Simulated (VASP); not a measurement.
VASP runs on K$_{3}$Sb$_{2}$Au$_{3}$ (space group R-3m) share one base input (LDA (Ceperley-Alder, Perdew-Zunger), plane waves, VASP's LDA PAW potentials (set 64)) and change the settings named in each case.

POSCAR:
```
K3Sb2Au3
1
    3.1311900000     1.8077930000     7.2030330000
   -3.1311900000     1.8077930000     7.2030330000
    0.0000000000    -3.6155870000     7.2030330000
K Sb Au
3 2 3
Direct
  0.5000000000   0.5000000000   0.5000000000
  0.9201270000   0.9201270000   0.9201270000
  0.0798730000   0.0798730000   0.0798730000
  0.2418500000   0.2418500000   0.2418500000
  0.7581500000   0.7581500000   0.7581500000
  0.5000000000   0.0000000000   0.5000000000
  0.5000000000   0.5000000000   0.0000000000
  0.0000000000   0.5000000000   0.5000000000
```

### INCAR
```
SYSTEM = K3Sb2Au3
PREC = Accurate; ENCUT = 300; LREAL = .FALSE.
LASPH = .TRUE.
EDIFF = 1E-6; NELM = 100; ALGO = Normal
LMAXMIX = 6
ISMEAR = -1; SIGMA = 0.05
ISIF = 2
LWAVE = .FALSE.; LCHARG = .FALSE.
```

### KPOINTS
```
Automatic mesh
0
Gamma
3 3 3
0 0 0
```

POTCAR, in this order: K_sv Sb Au (LDA.64 set). Program: vasp_std.

| change | E(σ→0) (eV/atom) | pressure (GPa) | largest force (eV/Å) |
|---|---|---|---|
| base run | -3.7153 | -2.73 | 0.389 |
| GGA = PS, POTCAR K_sv Sb Au (PBE.64 set) | -3.4463 | -1.09 | 0.200 |
| GGA_COMPAT = .FALSE., LNONCOLLINEAR = .TRUE., LSORBIT = .TRUE., MAGMOM = 0.0 0.0 0.0 0.0 0.0 0.0 0.0 0.0 0.0 0.0 0.0 0.0 0.0 0.0 0.0 0.0 0.0 0.0 0.0 0.0 0.0 0.0 0.0 0.0, program vasp_ncl | -3.8321 | ? | ? |
| KPOINTS 2×2×2 Γ-centred mesh | -3.6627 | ? | ? |

**Question.** What belongs in the gaps?

**Answer.** 
- GGA_COMPAT = .FALSE., LNONCOLLINEAR = .TRUE., LSORBIT = .TRUE., MAGMOM = 0.0 0.0 0.0 0.0 0.0 0.0 0.0 0.0 0.0 0.0 0.0 0.0 0.0 0.0 0.0 0.0 0.0 0.0 0.0 0.0 0.0 0.0 0.0 0.0, program vasp_ncl, pressure (GPa): -2.95
- GGA_COMPAT = .FALSE., LNONCOLLINEAR = .TRUE., LSORBIT = .TRUE., MAGMOM = 0.0 0.0 0.0 0.0 0.0 0.0 0.0 0.0 0.0 0.0 0.0 0.0 0.0 0.0 0.0 0.0 0.0 0.0 0.0 0.0 0.0 0.0 0.0 0.0, program vasp_ncl, largest force (eV/Å): 0.460
- KPOINTS 2×2×2 Γ-centred mesh, pressure (GPa): -2.14
- KPOINTS 2×2×2 Γ-centred mesh, largest force (eV/Å): 0.609

Energies of different potentials or functionals have different zeros.  Unless said otherwise, spin-orbit coupling is left out, though it shifts the bands of the heavy elements here. At 300 eV the pressure can carry a Pulay error. The 3×3×3 mesh is coarse and not shown to be converged: going from 2×2×2 to 3×3×3 moves the pressure and the largest force by more than spin-orbit coupling does, so the absolute values may still shift on denser meshes.

Left out are runs that ran out of time, are held back, or changed the cell or the kind of run, fixed moments of cells without a moment, rows past the twelfth, gaps on odd meshes, pressures of charged cells and columns that move by less than the noise.

The structure comes from a computed database's K3Sb2Au3 entry (R-3m); how it stands against other phases isn't given here. The cell was not relaxed at this level, forces remain on its atoms.
